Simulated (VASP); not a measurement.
# WSeS (m.Ascan) in VASP: single point with r2SCAN

Aim: the single point of WSeS (m.Ascan) with r2SCAN.

Everything below comes from runs of VASP 6.6.1. Logs are shortened: lines on timing, memory, paths and dates and some standing lists are left out, and cuts for length are marked.

**1. The cell of the first run**

The cell holds a sheet with vacuum, 3 atoms: a = 3.189 Å, b = 3.189 Å, c = 19.248 Å, α = 90.00°, β = 90.00°, γ = 120.00°.

**2. Single point, r2SCAN**

Contents of POSCAR:

```
WSeS
1.0
    3.1894746714      0.0000000000      0.0000000000
   -1.5947373357      2.7621660902      0.0000000000
    0.0000000000      0.0000000000     19.2483398911
S W Se
1 1 1
Direct
    0.6666666667      0.3333333333      0.4156202584
    0.3333333333      0.6666666667      0.4955093825
    0.6666666667      0.3333333333      0.5843797416
```

Contents of INCAR.step1:

```
SYSTEM = WSeS
ALGO = Normal
DIPOL = 0.5 0.5 0.499
EDIFF = 1E-5
ENCUT = 440
GGA = PE
GGA_COMPAT = .False.
IDIPOL = 3
ISMEAR = 0
LASPH = .True.
LCHARG = .False.
LDIPOL = .True.
LREAL = .False.
LWAVE = .True.
NBANDS = 20
NELM = 120
NELMDL = -8
PREC = Accurate
SIGMA = 0.03
```

Contents of INCAR.step2:

```
SYSTEM = WSeS
ALGO = Normal
DIPOL = 0.5 0.5 0.499
EDIFF = 1E-6
ENCUT = 440
GGA_COMPAT = .False.
IDIPOL = 3
ISIF = 2
ISMEAR = 0
ISTART = 1
LASPH = .True.
LCHARG = .False.
LDIPOL = .True.
LMIXTAU = .True.
LREAL = .False.
LWAVE = .False.
METAGGA = R2SCAN
NBANDS = 20
NELM = 120
PREC = Accurate
SIGMA = 0.03
```

Contents of KPOINTS:

```
k-points
0
Gamma
  12 12 1
  0 0 0
```

Potentials or basis: VASP PAW PBE potentials, release 64 (S, W_sv, Se).

The run is started by

```sh
> cat potpaw_PBE.64/S/POTCAR potpaw_PBE.64/W_sv/POTCAR potpaw_PBE.64/Se/POTCAR > POTCAR
> cp INCAR.step1 INCAR
> mpirun -np 1 vasp_std > vasp.out
> cp INCAR.step2 INCAR
> mpirun -np 1 vasp_std > vasp.out
```

OUTCAR:

```text
SYSTEM = WSeS
   EDIFF = 1E-6
   ENCUT = 440
   ISIF = 2
   ISMEAR = 0
   ISTART = 1
   LASPH = .True.
   LREAL = .False.
   METAGGA = R2SCAN
   NELM = 120
   PREC = Accurate

 ion  position               nearest neighbor table
   1  0.667  0.333  0.416-   2 2.40   2 2.40   2 2.40
   2  0.333  0.667  0.496-   1 2.40   1 2.40   1 2.40   3 2.51   3 2.51   3 2.51
   3  0.667  0.333  0.584-   2 2.51   2 2.51   2 2.51

  LATTYP: Found a hexagonal cell.
 ALAT       =     3.1894746714
 C/A-ratio  =     6.0349561838

  Lattice vectors:

 A1 = (   3.1894746714,   0.0000000000,   0.0000000000)
 A2 = (  -1.5947373357,   2.7621660902,   0.0000000000)
 A3 = (   0.0000000000,   0.0000000000,  19.2483398911)

Analysis of symmetry for initial positions (statically):
=====================================================================
 Subroutine PRICEL returns:
 Original cell was already a primitive cell.

 Routine SETGRP: Setting up the symmetry group for a
 hexagonal supercell.

 Subroutine GETGRP returns: Found  6 space group operations
 (whereof  6 operations were pure point group operations)
 out of a pool of 24 trial point group operations.

The static configuration has the point symmetry C_3v.

Analysis of symmetry for dynamics (positions and initial velocities):
=====================================================================
 Subroutine PRICEL returns:
 Original cell was already a primitive cell.

 Routine SETGRP: Setting up the symmetry group for a
 hexagonal supercell.

 Subroutine GETGRP returns: Found  6 space group operations
 (whereof  6 operations were pure point group operations)
 out of a pool of 24 trial point group operations.

The dynamic configuration has the point symmetry C_3v.

 Subroutine INISYM returns: Found  6 space group operations
 (whereof  6 operations are pure point group operations),
 and found     1 'primitive' translations

----------------------------------------------------------------------------------------

                                     Primitive cell

  volume of cell :     169.5752

  direct lattice vectors                    reciprocal lattice vectors
     3.189474671  0.000000000  0.000000000     0.313531256  0.181017355  0.000000000
    -1.594737336  2.762166090  0.000000000     0.000000000  0.362034710  0.000000000
     0.000000000  0.000000000 19.248339891     0.000000000  0.000000000  0.051952532

  length of vectors
[... 80 lines left out ...]
   EDIFFG = 0.1E-04   stopping-criterion for IOM
   NSW    =      0    number of steps for IOM
   IBRION =     -1    ionic relax: 0-MD 1-quasi-New 2-CG
   NFREE  =      0    steps in history (QN), initial steepest desc. (CG)
   ISIF   =      2    stress and relaxation
   ISYM   =      2    0-nonsym 1-usesym 2-fastsym
   POTIM  = 0.5000    time-step for ionic-motion
   TEBEG  =    0.0;   TEEND  =   0.0 temperature during run
   PSTRESS=    0.0 pullay stress
   NELECT =      26.0000    total number of electrons
   NUPDOWN=      -1.0000    fix difference up-down
   EMIN   =  10.00;   EMAX   =-10.00  energy-range for DOS
   EFERMI =   0.00;   METHOD = LEGACY
   ISMEAR =     0;   SIGMA  =   0.03  broadening in eV -4-tet -1-fermi 0-gaus
   EFERMI_NEDOS =   21; number of points for ismear=-14 and -15
   IALGO  =     38    algorithm
   IMIX   =      4    mixing-type and parameters
     AMIX     =   0.40;   BMIX     =  1.00
     AMIX_MAG =   1.60;   BMIX_MAG =  1.00
  volume/ion in A,a.u.               =      56.53       381.45
  Fermi-wavevector in a.u.,A,eV,Ry     =   0.876217  1.655811 10.445967  0.767757
  Thomas-Fermi vector in A             =   1.995997
   LORBIT       =      0    0 simple, 1 ext, 2 COOP (PROOUT), +10 PAW based schemes
   METAGGA = R2SCAN    functional components
   LHFCALC =     F    Hartree Fock is set to
   AEXX    =    0.0000 exact exchange contribution
   IVDW    =     0    specifies the selected vdW correction
   LEPSILON=     F    determine dielectric tensor
   LRPA    =     F    only Hartree local field effects (RPA)
 non-spin polarized calculation
 Gauss-broadening in eV      SIGMA  =   0.03
  energy-cutoff  :      440.00
  volume of cell :      169.58
 maximum number of plane-waves:      3641
 NGX is ok and might be reduce to    24
   NGX = 11   NGY = 11   NGZ = 65

 number of electron      26.0000001 magnetization

 dipolmoment           0.000000      0.000000     -0.034350 electrons x Angstroem

 Free energy of the ion-electron system (eV)
  ---------------------------------------------------
  ext. energy  EPLUGINS =         0.00000000
  ---------------------------------------------------
  free energy    TOTEN  =       -75.82663144 eV

  energy without entropy =      -75.82663144  energy(sigma->0) =      -75.82663144

 E-fermi :  -1.2866     XC(G=0):  -4.1961

 val. band max:       -1.6333422537   @ k =   0.3333   0.3333   0.0000
 cond. band min:       0.3415991453   @ k =   0.1667   0.1667   0.0000
 fundamental gap:      1.9749413989
 Fermi energy:        -1.2866423177

 k-point     1 :       0.0000    0.0000    0.0000
  band No.  band energies     occupation
      1     -77.5073      2.00000
      2     -41.1396      2.00000
      3     -40.9459      2.00000
      4     -40.9459      2.00000
      5     -17.2890      2.00000
      6     -15.6854      2.00000
[... 426 lines left out ...]
     19       5.7029      0.00000
     20       8.1740      0.00000

------------------------ aborting loop because EDIFF is reached ----------------------------------------

 vacuum level on the upper side and lower side of the slab       (xc-potential included)        -0.385         0.314

  FORCE on cell =-STRESS in cart. coord.  units (eV):
  Direction    XX          YY          ZZ          XY          YZ          ZX
  --------------------------------------------------------------------------------------
  -------------------------------------------------------------------------------------
  Total        2.0380171      2.0380171      0.5118706      0.0000000      0.0000000      0.0000000
  in kB       19.2555611     19.2555611      4.8362474      0.0000000      0.0000000      0.0000000
  external PRESSURE =      14.4491232 kB  Pullay stress =       0.0000000 kB

 VOLUME and BASIS-vectors are now :
 -----------------------------------------------------------------------------
  energy-cutoff  :      440.00
  volume of cell :      169.58
      direct lattice vectors                 reciprocal lattice vectors
     3.189474671  0.000000000  0.000000000     0.313531256  0.181017355  0.000000000
    -1.594737336  2.762166090  0.000000000     0.000000000  0.362034710  0.000000000
     0.000000000  0.000000000 19.248339891     0.000000000  0.000000000  0.051952532

 POSITION                                       TOTAL-FORCE (eV/Angst)
 -----------------------------------------------------------------------------------
      1.59474      0.92072      8.00000         0.000000      0.000000     -0.178675
     -0.00000      1.84144      9.53773        -0.000000     -0.000000      0.026437
      1.59474      0.92072     11.24834        -0.000000      0.000000      0.152238
 -----------------------------------------------------------------------------------
    total drift:                                0.000000      0.000000     -0.000146

  FREE ENERGIE OF THE ION-ELECTRON SYSTEM (eV)
  ---------------------------------------------------
  free  energy   TOTEN  =       -75.8266314434 eV

  energy  without entropy=      -75.8266314434  energy(sigma->0) =      -75.82663144

 vacuum level on the upper side and lower side of the slab         3.559         4.278
```

OUTCAR.step1:

```text
SYSTEM = WSeS
   EDIFF = 1E-5
   ENCUT = 440
   GGA = PE
   ISMEAR = 0
   LASPH = .True.
   LREAL = .False.
   NELM = 120
[... 659 lines left out ...]
     -0.00000      1.84144      9.53773         0.000000      0.000000     -0.085049
      1.59474      0.92072     11.24834         0.000000      0.000000      0.526537
 -----------------------------------------------------------------------------------
    total drift:                                0.000000     -0.000000      0.000102

  FREE ENERGIE OF THE ION-ELECTRON SYSTEM (eV)
  ---------------------------------------------------
  free  energy   TOTEN  =       -22.5686362988 eV

  energy  without entropy=      -22.5686362988  energy(sigma->0) =      -22.56863630

 vacuum level on the upper side and lower side of the slab         3.180         3.884
```

OSZICAR.step1:

```text
N       E                     dE             d eps       ncg     rms          rms(c)
DAV:   1     0.173628279856E+03    0.17363E+03   -0.12871E+04   912   0.940E+02
DAV:   2    -0.100981925844E+02   -0.18373E+03   -0.17905E+03   968   0.240E+02
DAV:   3    -0.234729909404E+02   -0.13375E+02   -0.13285E+02  1036   0.632E+01
DAV:   4    -0.237070794111E+02   -0.23409E+00   -0.23367E+00   988   0.927E+00
[... 13 lines left out ...]
DAV:  18    -0.225685656260E+02   -0.17758E-03   -0.46434E-05   912   0.255E-02    0.138E-02
DAV:  19    -0.225685845264E+02   -0.18900E-04   -0.61640E-06   792   0.894E-03    0.108E-02
DAV:  20    -0.225686166134E+02   -0.32087E-04   -0.37093E-06   776   0.809E-03    0.118E-02
DAV:  21    -0.225686268533E+02   -0.10240E-04   -0.70338E-07   704   0.333E-03    0.725E-03
DAV:  22    -0.225686362988E+02   -0.94455E-05   -0.10677E-06   736   0.432E-03
   1 F= -.22568636E+02 E0= -.22568636E+02  d E =-.224478E-43
```

Run time: 3 min. Hardware: 1 thread of Intel Xeon 6975P-C (Granite Rapids), shared host; peak memory 0.32 GiB.

What came out:

```
Free energy            : -75.8266 eV
Largest force          : 0.179 eV/Å
Band gap on the k mesh : 1.97 eV, indirect (least direct gap 2.04 eV)
```

Forces on the atoms (eV/Å):
```
S    0.000  0.000 -0.179
W    0.000  0.000  0.026
Se   0.000  0.000  0.152
```

Caveat: the PAW data sets were made with another functional, which shifts forces and pressure a little; spin-orbit coupling is left out, which moves the levels of the heavy elements.
